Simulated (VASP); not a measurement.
Zr (hcp) is relaxed at rising pressure, each step from the one before. Symmetry mostly holds the structure type, and other phases were not tried. The mesh follows the cell, and a change of mesh leaves a small step in the series.

Here is the system:

```cif
data_Zr2
_chemical_formula_sum 'Zr2'
_space_group_name_H-M_alt 'P 1'
_space_group_IT_number 1
_cell_length_a 3.22562
_cell_length_b 3.22562
_cell_length_c 5.19277
_cell_angle_alpha 90.000
_cell_angle_beta 90.000
_cell_angle_gamma 120.000
loop_
_space_group_symop_operation_xyz
  'x, y, z'
loop_
_atom_site_label
_atom_site_type_symbol
_atom_site_fract_x
_atom_site_fract_y
_atom_site_fract_z
_atom_site_occupancy
Zr1 Zr 0.33333 0.66667 0.25000 1
Zr2 Zr 0.66667 0.33333 0.75000 1
```

These are PBE GGA, VASP's PBE PAW potentials (set 64) (plane waves; VASP) values and carry that method's errors. Run with 500 eV cut-off, 13×13×7 Γ-centred mesh, first-order Methfessel-Paxton smearing of 0.10 eV, potentials Zr_sv.

```csv
P (GPa),V (Å³/atom),H − H(0) (eV/atom),space group,gap on the mesh (eV),k-mesh
0,23.40,0.000,P6_3/mmc,0.00,13×13×7
5,22.28,0.712,P6_3/mmc,0.00,13×13×7
10,21.31,1.392,P6_3/mmc,0.00,13×13×7
20,19.78,2.673,P6_3/mmc,0.00,14×14×8
30,18.62,3.870,P6_3/mmc,0.00,14×14×8
45,17.19,5.545,P6_3/mmc,0.00,15×15×8
```

Pressures at which the relaxation failed are left out.
